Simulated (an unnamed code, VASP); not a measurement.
# OsRh: VASP beside the unnamed code

```xyz
2
Lattice="3.1523 0.0000 0.0000 0.0000 3.1523 0.0000 0.0000 0.0000 3.1523" Properties=species:S:1:pos:R:3 pbc="T T T"
Rh    1.5761    1.5761    1.5761
Os    0.0000    0.0000    0.0000
```

The cell was built by a generator and needn't be a form met in nature.

Alike in both runs: task single point; functional r2SCAN; k mesh 6 × 6 × 6; no spin polarisation; Hubbard terms Os d U = 3.0 eV.

|  | VASP | unnamed code |
| --- | --- | --- |
| version | VASP 6.6.1 | unnamed code |
| potentials or method | VASP PAW PBE potentials, release 64 (Rh_pv, Os) | PAW plane waves |
| plane-wave cutoff (eV) | 520 | 500 |
| occupations | fermi-dirac, width 0.1 eV | fermi-dirac |
| valence electrons in the cell | 23 | 33 |

```csv
,VASP,unnamed code,unnamed code less VASP
gap on the k mesh at the Fermi level (eV),none,none,-
pressure (GPa),-24.9,-24.6,+0.33
```

The programs project onto different local orbitals, so the same U acts differently. A gap of «none» marks a metal or a gap that the smearing closes. The two sets of potentials don't hold the same shells in valence. The unnamed code warned: «filled_band_counts_differ_across_k_points».

Caveats: the PAW data sets were made with another functional, which shifts forces and pressure a little (VASP); U without spin polarisation on a metal has little footing; the U is typed as a test and isn't derived for this compound. Spin-orbit coupling is left out, which matters for the levels of Os.
